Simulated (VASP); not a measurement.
Data:

```cif
data_S2Ti
_chemical_formula_sum 'Ti1 S2'
_space_group_name_H-M_alt 'P-3m1'
_space_group_IT_number 164
_space_group_name_Hall '-P 3 2"'
_cell_length_a 3.34462
_cell_length_b 3.34462
_cell_length_c 5.60732
_cell_angle_alpha 90.000
_cell_angle_beta 90.000
_cell_angle_gamma 120.000
loop_
_atom_site_label
_atom_site_type_symbol
_atom_site_symmetry_multiplicity
_atom_site_Wyckoff_symbol
_atom_site_fract_x
_atom_site_fract_y
_atom_site_fract_z
_atom_site_occupancy
Ti1 Ti 1 a 0.00000 0.00000 0.00000 1
S1 S 2 d 0.33333 0.66667 0.25503 1
```

The numbers are results of PBEsol GGA, VASP's PBE PAW potentials (set 64) (plane waves; VASP), not measurements. Settings: 480 eV cut-off, 10×10×6 Γ-centred mesh, first-order Methfessel-Paxton smearing of 0.10 eV, potentials Ti_sv S.

Without a dispersion term in the relaxation, distances and binding between the weakly bound layers, chains or molecules are unreliable, and so is what depends on them.

Each relaxation starts from this cell; other phases were not tried.

The cell is relaxed at 2 GPa. What happens?

The volume per atom goes from 18.11 to 17.30 Å³ (-4.5 %), and the cell becomes a = b = 3.317 Å, c = 5.447 Å, α = β = 90.00°, γ = 120.00°, space group P-3m1.

The cell is relaxed at 30 GPa. What happens?

The volume per atom goes from 18.11 to 13.33 Å³ (-26.4 %), and the cell becomes a = b = 3.0496 Å, c = 4.9656 Å, α = β = 90.00°, γ = 120.00°, space group P-3m1.

Failed runs are left out, and for metals the shear rows, which the mesh's noise covers.

The compound is TiS2 in the 1T layered structure.
